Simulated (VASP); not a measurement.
Computed with optB88-vdW, VASP's PBE PAW potentials (set 64) (plane waves; VASP).

VASP input:

File POSCAR:
```
Be2C
1
   -0.0000000000     2.1664417575     2.1664417575
    2.1664417575    -0.0000000000     2.1664417575
    2.1664417575     2.1664417575    -0.0000000000
Be C
2 1
Direct
  0.2500000000   0.2500000000   0.2500000000
  0.7500000000   0.7500000000   0.7500000000
  0.0000000000   0.0000000000   0.0000000000
```

INCAR:
```
SYSTEM = Be2C
PREC = Accurate
ENCUT = 520
EDIFF = 1E-7
NELM = 100
ALGO = Normal
LREAL = .FALSE.
LASPH = .TRUE.
ISMEAR = 0
SIGMA = 0.05
GGA = BO
PARAM1 = 0.1833333333
PARAM2 = 0.22
LUSE_VDW = .TRUE.
AGGAC = 0.0
LWAVE = .FALSE.
LCHARG = .FALSE.
LORBIT = 11
ICHARG = 11
```

KPOINTS:
```
k-points along high-symmetry lines
15
Line-mode
Reciprocal
  0.000000   0.000000   0.000000 ! GAMMA
  0.500000   0.000000   0.500000 ! X

  0.500000   0.000000   0.500000 ! X
  0.625000   0.250000   0.625000 ! U

  0.375000   0.375000   0.750000 ! K
  0.000000   0.000000   0.000000 ! GAMMA

  0.000000   0.000000   0.000000 ! GAMMA
  0.500000   0.500000   0.500000 ! L

  0.500000   0.500000   0.500000 ! L
  0.500000   0.250000   0.750000 ! W

  0.500000   0.250000   0.750000 ! W
  0.500000   0.000000   0.500000 ! X
```

POTCAR, in this order: Be C (PBE.64 set). Program: vasp_std. Read from the step before: CHGCAR.

The resulting files:

### OSZICAR
```
       N       E                     dE             d eps       ncg     rms          rms(c)
DAV:   1     0.931127748813E+01    0.93113E+01   -0.41058E+03  1440   0.905E+02
DAV:   2    -0.132076613691E+02   -0.22519E+02   -0.21490E+02  2360   0.125E+02
DAV:   3    -0.135348296549E+02   -0.32717E+00   -0.29664E+00  1920   0.153E+01
DAV:   4    -0.135360090738E+02   -0.11794E-02   -0.11794E-02  2208   0.903E-01
DAV:   5    -0.135360116349E+02   -0.25611E-05   -0.25611E-05  1912   0.247E-02
DAV:   6    -0.135360116666E+02   -0.31675E-07   -0.31675E-07  2216   0.230E-03
   1 F= -.13536012E+02 E0= -.13536012E+02  d E =-.372984E-17
```

### OUTCAR
```
 val. band max:        7.6294334899   @ k =   0.0000   0.0000   0.0000

 cond. band min:       9.0449654381   @ k =   0.5000   0.0000   0.5000



 k-point     1 :       0.0000    0.0000    0.0000
  band No.  band energies     occupation
      1      -7.2673      2.00000
      2       7.6294      2.00000
      3       7.6294      2.00000
      4       7.6294      2.00000
      5      11.8634      0.00000
      6      11.8634      0.00000
      7      11.8634      0.00000
      8      14.5737      0.00000

 k-point     2 :       0.0357    0.0000    0.0357
  band No.  band energies     occupation
      1      -7.2403      2.00000
      2       7.4857      2.00000
      3       7.4857      2.00000
      4       7.5355      2.00000
      5      11.8824      0.00000
      6      12.0338      0.00000
      7      12.0338      0.00000
      8      14.6294      0.00000

 k-point     3 :       0.0714    0.0000    0.0714
  band No.  band energies     occupation
      1      -7.1597      2.00000
      2       7.1142      2.00000
      3       7.1142      2.00000
      4       7.2689      2.00000
      5      11.9387      0.00000
      6      12.4844      0.00000
      7      12.4844      0.00000
      8      14.7426      0.00000

 k-point     4 :       0.1071    0.0000    0.1071
  band No.  band energies     occupation
      1      -7.0260      2.00000
      2       6.6219      2.00000
      3       6.6219      2.00000
      4       6.8658      2.00000
      5      12.0299      0.00000
      6      13.1061      0.00000
      7      13.1061      0.00000
      8      14.7399      0.00000

 k-point     5 :       0.1429    0.0000    0.1429
  band No.  band energies     occupation
      1      -6.8403      2.00000
      2       6.0871      2.00000
      3       6.0871      2.00000
      4       6.3645      2.00000
      5      12.1522      0.00000
      6      13.8183      0.00000
      7      13.8183      0.00000
      8      14.3892      0.00000
...
```

The density is held fixed in this step, so its total energy and stress have no physical meaning.

The compound is Be2C in the antifluorite structure. It was relaxed first.
